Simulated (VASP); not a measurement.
Here is the system:

```
MnRb2F5
1.0
    5.98546     0.00000     0.00000
    0.00000     5.98546     0.00000
    0.00000     0.00000     4.16372
Rb Mn F
2 1 5
Direct
  0.00000   0.50000   0.50000
  0.50000   0.00000   0.50000
  0.00000   0.00000   0.00000
  0.00000   0.00000   0.50000
  0.77948   0.77948   0.00000
  0.22052   0.22052   0.00000
  0.22052   0.77948   0.00000
  0.77948   0.22052   0.00000
```

The numbers are results of PBEsol GGA, VASP's PBE PAW potentials (set 64) (plane waves; VASP), not measurements. Numerical set-up: 400 eV cut-off, 3×3×4 Γ-centred mesh, Fermi-Dirac smearing of 0.050 eV, potentials Rb_sv Mn_pv F.

The run has a spin-polarised start. With one Mn per cell, the order is ferromagnetic (4 μB per cell). Other spin orders were not tried in this run.

Problem. Give the spin-up energies of bands 25 to 38 at the high-symmetry points, in eV from the valence-band maximum.

Solution. 
```json
[
 {"band": "25", "Γ": "-4.71", "X": "-4.89", "M": "-4.87", "Z": "-5.43", "R": "-5.18", "A": "-4.96"},
 {"band": "26", "Γ": "-4.71", "X": "-4.82", "M": "-4.87", "Z": "-4.87", "R": "-4.76", "A": "-4.66"},
 {"band": "27", "Γ": "-4.68", "X": "-4.74", "M": "-4.81", "Z": "-4.54", "R": "-4.61", "A": "-4.56"},
 {"band": "28", "Γ": "-4.47", "X": "-4.71", "M": "-4.79", "Z": "-4.54", "R": "-4.51", "A": "-4.56"},
 {"band": "29", "Γ": "-4.38", "X": "-4.54", "M": "-4.79", "Z": "-4.21", "R": "-4.25", "A": "-4.36"},
 {"band": "30", "Γ": "-4.38", "X": "-4.37", "M": "-4.61", "Z": "-4.21", "R": "-4.22", "A": "-4.26"},
 {"band": "31", "Γ": "-4.05", "X": "-4.13", "M": "-4.21", "Z": "-4.04", "R": "-4.20", "A": "-4.26"},
 {"band": "32", "Γ": "-2.52", "X": "-2.48", "M": "-2.45", "Z": "-2.40", "R": "-2.37", "A": "-2.35"},
 {"band": "33", "Γ": "-2.48", "X": "-2.45", "M": "-2.45", "Z": "-2.20", "R": "-2.25", "A": "-2.27"},
 {"band": "34", "Γ": "-2.48", "X": "-2.43", "M": "-2.31", "Z": "-2.20", "R": "-2.22", "A": "-2.27"},
 {"band": "35", "Γ": "-2.02", "X": "-1.99", "M": "-1.97", "Z": "-0.07", "R": "-0.03", "A": "0.00"},
 {"band": "36", "Γ": "0.34", "X": "0.25", "M": "0.07", "Z": "0.34", "R": "0.24", "A": "0.06"},
 {"band": "37", "Γ": "2.56", "X": "3.86", "M": "5.04", "Z": "4.04", "R": "4.93", "A": "5.91"},
 {"band": "38", "Γ": "5.18", "X": "4.65", "M": "5.04", "Z": "5.95", "R": "5.96", "A": "6.11"}
]
```

Problem. Give the spin-down energies of bands 25 to 38 at the high-symmetry points, in eV from the valence-band maximum.

Solution. 
```tsv
band	Γ	X	M	Z	R	A
25	-4.57	-4.83	-4.80	-5.30	-5.05	-4.83
26	-4.57	-4.70	-4.80	-4.76	-4.65	-4.55
27	-4.57	-4.63	-4.70	-4.48	-4.54	-4.49
28	-4.32	-4.57	-4.69	-4.48	-4.45	-4.49
29	-4.32	-4.38	-4.69	-4.06	-4.11	-4.27
30	-4.32	-4.30	-4.44	-4.06	-4.10	-4.12
31	-3.96	-4.04	-4.12	-3.94	-4.08	-4.12
32	0.94	0.94	0.96	1.00	1.03	1.07
33	0.94	0.96	0.96	1.27	1.25	1.25
34	0.94	0.99	1.07	1.27	1.27	1.25
35	1.45	1.49	1.52	2.44	2.34	2.14
36	2.43	2.35	2.13	3.02	3.08	3.11
37	2.65	3.87	5.07	4.04	4.94	5.99
38	5.24	4.85	5.07	6.08	6.00	6.13
```

The gap is direct, 0.06 eV, from the valence maximum at A to the conduction minimum at A.

The structure comes from a computed database's Rb2MnF5 entry (P4/mmm); how it stands against other phases isn't given here. The cell was not relaxed at this level.
